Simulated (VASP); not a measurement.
# TaTc3 (Pm-3m) in VASP: notebook

Runs on TaTc3. Level: PBEsol. Tasks: single point, relaxation of volume and atoms at fixed shape.

All numbers are computed with VASP 6.6.1; they aren't measurements. Logs are shortened: lines on timing, memory, paths and dates and some standing lists are left out, and cuts for length are marked.

### Step 1. The cell of the first run

It takes space group Pm-3m (No. 221, cubic). Conventional cell: a = 3.911 Å, b = 3.911 Å, c = 3.911 Å, α = 90.00°, β = 90.00°, γ = 90.00°. Ta (site symmetry m-3m) has 12 Tc at 2.77 Å within 3.6 Å. Tc (site symmetry 4/mmm) has 4 Ta at 2.77 Å and 8 Tc at 2.77 Å within 3.6 Å.

### Step 2. Single point, PBEsol

INCAR reads:

```
SYSTEM = TaTc3
PREC = Accurate
ENCUT = 520
EDIFF = 1E-6
ISMEAR = -1
SIGMA = 0.05
LREAL = .False.
LASPH = .True.
NELM = 100
ALGO = Normal
ISIF = 2
LWAVE = .False.
LCHARG = .False.
GGA = PS
NBANDS = 33
```

KPOINTS reads:

```
regular mesh
0
Gamma
  5 5 5
  0 0 0
```

POSCAR reads:

```
TaTc3
1.0
    3.9108165000      0.0000000000      0.0000000000
    0.0000000000      3.9108165000      0.0000000000
    0.0000000000      0.0000000000      3.9108165000
Ta Tc
1 3
Direct
    0.0000000000      0.0000000000      0.0000000000
    0.0000000000      0.5000000000      0.5000000000
    0.5000000000      0.0000000000      0.5000000000
    0.5000000000      0.5000000000      0.0000000000
```

Potentials or basis: VASP PAW PBE potentials, release 64 (Ta_pv, Tc_pv).

Command:

```console
cat potpaw_PBE.64/Ta_pv/POTCAR potpaw_PBE.64/Tc_pv/POTCAR > POTCAR
mpirun -np 1 vasp_std > vasp.out
```

OUTCAR:

```text
SYSTEM = TaTc3
   PREC = Accurate
   ENCUT = 520
   EDIFF = 1E-6
   ISMEAR = -1
   LREAL = .False.
   LASPH = .True.
   NELM = 100
   ISIF = 2
   GGA = PS

 ion  position               nearest neighbor table
   1  0.000  0.000  0.000-   2 2.77   3 2.77   4 2.77   2 2.77   3 2.77   2 2.77   4 2.77   2 2.77
                             3 2.77   4 2.77   3 2.77   4 2.77
   2  0.000  0.500  0.500-   1 2.77   3 2.77   4 2.77   1 2.77   4 2.77   1 2.77   3 2.77   1 2.77
                             3 2.77   4 2.77   4 2.77   3 2.77
   3  0.500  0.000  0.500-   1 2.77   2 2.77   4 2.77   1 2.77   4 2.77   2 2.77   4 2.77   4 2.77
                             1 2.77   2 2.77   1 2.77   2 2.77
   4  0.500  0.500  0.000-   1 2.77   2 2.77   3 2.77   2 2.77   3 2.77   1 2.77   3 2.77   3 2.77
                             1 2.77   2 2.77   2 2.77   1 2.77

  LATTYP: Found a simple cubic cell.
 ALAT       =     3.9108165000

  Lattice vectors:

 A1 = (   3.9108165000,   0.0000000000,   0.0000000000)
 A2 = (   0.0000000000,   3.9108165000,   0.0000000000)
 A3 = (   0.0000000000,   0.0000000000,   3.9108165000)

Analysis of symmetry for initial positions (statically):
=====================================================================
 Subroutine PRICEL returns:
 Original cell was already a primitive cell.

 Routine SETGRP: Setting up the symmetry group for a
 simple cubic supercell.

 Subroutine GETGRP returns: Found 48 space group operations
 (whereof 48 operations were pure point group operations)
 out of a pool of 48 trial point group operations.

The static configuration has the point symmetry O_h .

Analysis of symmetry for dynamics (positions and initial velocities):
=====================================================================
 Subroutine PRICEL returns:
 Original cell was already a primitive cell.

 Routine SETGRP: Setting up the symmetry group for a
 simple cubic supercell.

 Subroutine GETGRP returns: Found 48 space group operations
 (whereof 48 operations were pure point group operations)
 out of a pool of 48 trial point group operations.

The dynamic configuration has the point symmetry O_h .

 Subroutine INISYM returns: Found 48 space group operations
 (whereof 48 operations are pure point group operations),
 and found     1 'primitive' translations

----------------------------------------------------------------------------------------

                                     Primitive cell

  volume of cell :      59.8139

  direct lattice vectors                    reciprocal lattice vectors
     3.910816500  0.000000000  0.000000000     0.255701079  0.000000000  0.000000000
     0.000000000  3.910816500  0.000000000     0.000000000  0.255701079  0.000000000
     0.000000000  0.000000000  3.910816500     0.000000000  0.000000000  0.255701079

  length of vectors
     3.910816500  3.910816500  3.910816500     0.255701079  0.255701079  0.255701079

  position of ions in fractional coordinates (direct lattice)
     0.000000000  0.000000000  0.000000000
     0.000000000  0.500000000  0.500000000
     0.500000000  0.000000000  0.500000000
     0.500000000  0.500000000  0.000000000

  ion indices of the primitive-cell ions
   primitive index   ion index
                 1           1
                 2           2
                 3           3
                 4           4

----------------------------------------------------------------------------------------

 KPOINTS: regular mesh

Automatic generation of k-mesh.
 Grid dimensions read from file:
 generate k-points for:    5    5    5

 Generating k-lattice:

  Cartesian coordinates                     Fractional coordinates (reciprocal lattice)
     0.051140216  0.000000000  0.000000000     0.200000000  0.000000000  0.000000000
     0.000000000  0.051140216  0.000000000     0.000000000  0.200000000  0.000000000
     0.000000000  0.000000000  0.051140216     0.000000000  0.000000000  0.200000000

  Length of vectors
     0.051140216  0.051140216  0.051140216

  Shift w.r.t. Gamma in fractional coordinates (k-lattice)
     0.000000000  0.000000000  0.000000000

 Subroutine IBZKPT returns following result:
 ===========================================

 Found     10 irreducible k-points:

 Following reciprocal coordinates:
            Coordinates               Weight
  0.000000  0.000000  0.000000      1.000000
  0.200000  0.000000  0.000000      6.000000
  0.400000  0.000000  0.000000      6.000000
  0.200000  0.200000  0.000000     12.000000
  0.400000  0.200000  0.000000     24.000000
  0.400000  0.400000  0.000000     12.000000
  0.200000  0.200000  0.200000      8.000000
  0.400000  0.200000  0.200000     24.000000
  0.400000  0.400000  0.200000     24.000000
  0.400000  0.400000  0.400000      8.000000
   k-points           NKPTS =     10   k-points in BZ     NKDIM =     10   number of bands    NBANDS=     33
   number of dos      NEDOS =    301   number of ions     NIONS =      4
   total plane-waves  NPLWV =  27000
   dimension x,y,z NGX =    30 NGY =   30 NGZ =   30
   dimension x,y,z NGXF=    60 NGYF=   60 NGZF=   60
   ions per type =               1   3
   NGX,Y,Z   is equivalent  to a cutoff of  12.75, 12.75, 12.75 a.u.
   NGXF,Y,Z  is equivalent  to a cutoff of  25.51, 25.51, 25.51 a.u.
 SYSTEM =  TaTc3
   PREC   = accura    normal or accurate (medium, high low for compatibility)
   ISTART =      0    job   : 0-new  1-cont  2-samecut
   ICHARG =      2    charge: 1-file 2-atom 10-const
   ISPIN  =      1    spin polarized calculation?
   LNONCOLLINEAR =      F non collinear calculations
   LSORBIT =      F    spin-orbit coupling
   LASPH  =      T    aspherical Exc in radial PAW
   ENCUT  =  520.0 eV  38.22 Ry    6.18 a.u.   7.27  7.27  7.27*2*pi/ulx,y,z
   NELM   =    100;   NELMIN=  2; NELMDL= -5     # of ELM steps
   EDIFF  = 0.1E-05   stopping-criterion for ELM
   LREAL  =      F    real-space projection
   EDIFFG = 0.1E-04   stopping-criterion for IOM
   NSW    =      0    number of steps for IOM
   IBRION =     -1    ionic relax: 0-MD 1-quasi-New 2-CG
   NFREE  =      0    steps in history (QN), initial steepest desc. (CG)
   ISIF   =      2    stress and relaxation
   ISYM   =      2    0-nonsym 1-usesym 2-fastsym
   POTIM  = 0.5000    time-step for ionic-motion
   TEBEG  =    0.0;   TEEND  =   0.0 temperature during run
   PSTRESS=    0.0 pullay stress
   NELECT =      50.0000    total number of electrons
   NUPDOWN=      -1.0000    fix difference up-down
   EMIN   =  10.00;   EMAX   =-10.00  energy-range for DOS
   EFERMI =   0.00;   METHOD = LEGACY
   ISMEAR =    -1;   SIGMA  =   0.05  broadening in eV -4-tet -1-fermi 0-gaus
   EFERMI_NEDOS =   21; number of points for ismear=-14 and -15
   IALGO  =     38    algorithm
   IMIX   =      4    mixing-type and parameters
     AMIX     =   0.40;   BMIX     =  1.00
     AMIX_MAG =   1.60;   BMIX_MAG =  1.00
  volume/ion in A,a.u.               =      14.95       100.91
  Fermi-wavevector in a.u.,A,eV,Ry     =   1.542165  2.914269 32.358350  2.378272
  Thomas-Fermi vector in A             =   2.648008
   LORBIT       =      0    0 simple, 1 ext, 2 COOP (PROOUT), +10 PAW based schemes
   GGA     = PS    functional components
   LHFCALC =     F    Hartree Fock is set to
   AEXX    =    0.0000 exact exchange contribution
   IVDW    =     0    specifies the selected vdW correction
   LEPSILON=     F    determine dielectric tensor
   LRPA    =     F    only Hartree local field effects (RPA)
 non-spin polarized calculation
  energy-cutoff  :      520.00
  volume of cell :       59.81
 maximum number of plane-waves:      1615
 NGX is ok and might be reduce to    30
   NGX = 15   NGY = 15   NGZ = 15

 number of electron      49.9999983 magnetization

 Free energy of the ion-electron system (eV)
  ---------------------------------------------------
  ext. energy  EPLUGINS =         0.00000000
  ---------------------------------------------------
  free energy    TOTEN  =       -46.06657569 eV

  energy without entropy =      -45.99919413  energy(sigma->0) =      -46.03288491

 E-fermi :  10.8211     XC(G=0): -13.6867

 val. band max:       10.8142365098   @ k =   0.4000   0.0000   0.0000
 cond. band min:      10.8599219303   @ k =   0.4000   0.4000   0.0000
 fundamental gap:      0.0456854205
 Fermi energy:        10.8211210517

 k-point     1 :       0.0000    0.0000    0.0000
  band No.  band energies     occupation
      1     -28.2097      2.00000
      2     -28.2097      2.00000
      3     -28.2097      2.00000
      4     -27.6974      2.00000
      5     -27.6974      2.00000
      6     -27.6974      2.00000
[... 25 lines left out ...]
     32      15.4903      0.00000
     33      15.4903      0.00000

 k-point     2 :       0.2000    0.0000    0.0000
  band No.  band energies     occupation
      1     -28.1643      2.00000
      2     -28.1643      2.00000
      3     -28.1373      2.00000
      4     -27.7143      2.00000
      5     -27.7143      2.00000
      6     -27.7037      2.00000
[... 25 lines left out ...]
     32      14.7685      0.00000
     33      15.0185      0.00000

 k-point     3 :       0.4000    0.0000    0.0000
  band No.  band energies     occupation
      1     -28.0662      2.00000
      2     -28.0662      2.00000
      3     -27.9475      2.00000
      4     -27.7724      2.00000
      5     -27.7724      2.00000
      6     -27.7136      2.00000
[... 25 lines left out ...]
     32      14.2362      0.00000
     33      14.4215      0.00000

 k-point     4 :       0.2000    0.2000    0.0000
  band No.  band energies     occupation
      1     -28.1753      2.00000
      2     -28.1188      2.00000
      3     -28.0405      2.00000
      4     -27.8020      2.00000
      5     -27.7226      2.00000
      6     -27.6476      2.00000
[... 169 lines left out ...]
     32      14.6337      0.00000
     33      14.8111      0.00000

 k-point     9 :       0.4000    0.4000    0.2000
  band No.  band energies     occupation
      1     -28.2606      2.00000
      2     -28.0996      2.00000
      3     -28.0046      2.00000
      4     -27.9824      2.00000
      5     -27.6992      2.00000
      6     -27.6080      2.00000
[... 25 lines left out ...]
     32      14.7103      0.00000
     33      14.7825      0.00000

 k-point    10 :       0.4000    0.4000    0.4000
  band No.  band energies     occupation
      1     -28.3849      2.00000
      2     -28.1315      2.00000
      3     -28.1315      2.00000
      4     -28.1236      2.00000
      5     -27.5164      2.00000
      6     -27.5164      2.00000
[... 25 lines left out ...]
     32      15.1962      0.00000
     33      15.1962      0.00000

------------------------ aborting loop because EDIFF is reached ----------------------------------------

  FORCE on cell =-STRESS in cart. coord.  units (eV):
  Direction    XX          YY          ZZ          XY          YZ          ZX
  --------------------------------------------------------------------------------------
  -------------------------------------------------------------------------------------
  Total       -0.1790976     -0.1790976     -0.1790976      0.0000000      0.0000000      0.0000000
  in kB       -4.7973121     -4.7973121     -4.7973121      0.0000000      0.0000000      0.0000000
  external PRESSURE =      -4.7973121 kB  Pullay stress =       0.0000000 kB

 VOLUME and BASIS-vectors are now :
 -----------------------------------------------------------------------------
  energy-cutoff  :      520.00
  volume of cell :       59.81
      direct lattice vectors                 reciprocal lattice vectors
     3.910816500  0.000000000  0.000000000     0.255701079  0.000000000  0.000000000
     0.000000000  3.910816500  0.000000000     0.000000000  0.255701079  0.000000000
     0.000000000  0.000000000  3.910816500     0.000000000  0.000000000  0.255701079

 POSITION                                       TOTAL-FORCE (eV/Angst)
 -----------------------------------------------------------------------------------
      0.00000      0.00000      0.00000         0.000000      0.000000      0.000000
      0.00000      1.95541      1.95541         0.000000      0.000000      0.000000
      1.95541      0.00000      1.95541         0.000000      0.000000      0.000000
      1.95541      1.95541      0.00000         0.000000      0.000000      0.000000
 -----------------------------------------------------------------------------------
    total drift:                                0.000000      0.000000     -0.000000

  FREE ENERGIE OF THE ION-ELECTRON SYSTEM (eV)
  ---------------------------------------------------
  free  energy   TOTEN  =       -46.0665756903 eV

  energy  without entropy=      -45.9991941294  energy(sigma->0) =      -46.03288491
```

It took 9.7 s on 1 thread of Intel Xeon 6975P-C (Granite Rapids), shared host; peak memory 0.17 GiB.

What came out:

| Item | Value |
| --- | --- |
| Free energy | -46.0666 eV |
| Pressure | -0.5 GPa |
| Band gap on the k mesh | zero (bands 25 and 26 overlap by 3.47 eV) |

Caveat: the PAW data sets were made with another functional, which shifts forces and pressure a little; spin-orbit coupling is left out, which moves the levels of the heavy elements.

### Step 3. Relaxation of volume and atoms at fixed shape, PBEsol

This run uses another cell than the first one, of 15.15 Å³/atom.

INCAR reads:

```
PREC = Accurate
ENCUT = 600
EDIFF = 1E-6
ISMEAR = -1
SIGMA = 0.05
LREAL = F
LASPH = T
NELM = 60
ALGO = Normal
ISIF = 8
LWAVE = F
LCHARG = F
GGA = PS
IBRION = 2
NSW = 80
EDIFFG = -0.03
```

KPOINTS reads:

```
Automatic mesh
0
Gamma
  5 5 5
```

POSCAR reads:

```
TaTc3
1.0
    3.9275000000      0.0000000000      0.0000000000
    0.0000000000      3.9275000000      0.0000000000
    0.0000000000      0.0000000000      3.9275000000
Ta Tc
1 3
Direct
    0.0000000000      0.0000000000      0.0000000000
    0.0000000000      0.5000000000      0.5000000000
    0.5000000000      0.0000000000      0.5000000000
    0.5000000000      0.5000000000      0.0000000000
```

Potentials or basis: VASP PAW PBE potentials, release 64 (Ta_pv, Tc_pv).

Command:

```console
cat potpaw_PBE.64/Ta_pv/POTCAR potpaw_PBE.64/Tc_pv/POTCAR > POTCAR
mpirun -np 1 vasp_std > vasp.out
```

Run time: 22 s. Hardware: 1 thread of Intel Xeon 6975P-C (Granite Rapids), shared host; peak memory 0.19 GiB.

It converged, with:

- Free energy: -46.0687 eV
- Relaxed volume: 14.94 Å³/atom
- Relaxed cell: a = 3.909 Å, b = 3.909 Å, c = 3.909 Å, α = 90.00°, β = 90.00°, γ = 90.00°
- Space group after relaxing (to 0.1 Å): Pm-3m (No. 221)
- Energy gained by relaxing: 2.6 meV/atom
- Ionic steps: 3
- Pressure after relaxing: -0.1 GPa
- Band gap on the k mesh: zero (bands 25 and 26 overlap by 3.48 eV)

Step by step:
| step | energy change (eV) | largest force (eV/Å) | pressure (GPa) | volume (Å³) |
| --- | --- | --- | --- | --- |
| 1 | 0.0000 | 0.0000 | -3.88 | 60.58 |
| 2 | 0.0741 | 0.0000 | 12.18 | 57.43 |
| 3 | -0.0104 | 0.0000 | -0.07 | 59.75 |

Final structure:
```
CELL_PARAMETERS angstrom
3.90932 0.00000 0.00000
0.00000 3.90932 0.00000
0.00000 0.00000 3.90932
ATOMIC_POSITIONS crystal
Ta 0.00000 0.00000 0.00000
Tc 0.00000 0.50000 0.50000
Tc 0.50000 0.00000 0.50000
Tc 0.50000 0.50000 0.00000
```

Levels at points of the mesh, in eV from the Fermi level:
```csv
k point,band 22,band 23,band 24,band 25,band 26,band 27
"(0.00, 0.00, 0.00)",-1.29,1.27,1.27,2.79,3.42,3.42
```

Caveat: the PAW data sets were made with another functional, which shifts forces and pressure a little; spin-orbit coupling is left out, which moves the levels of the heavy elements.
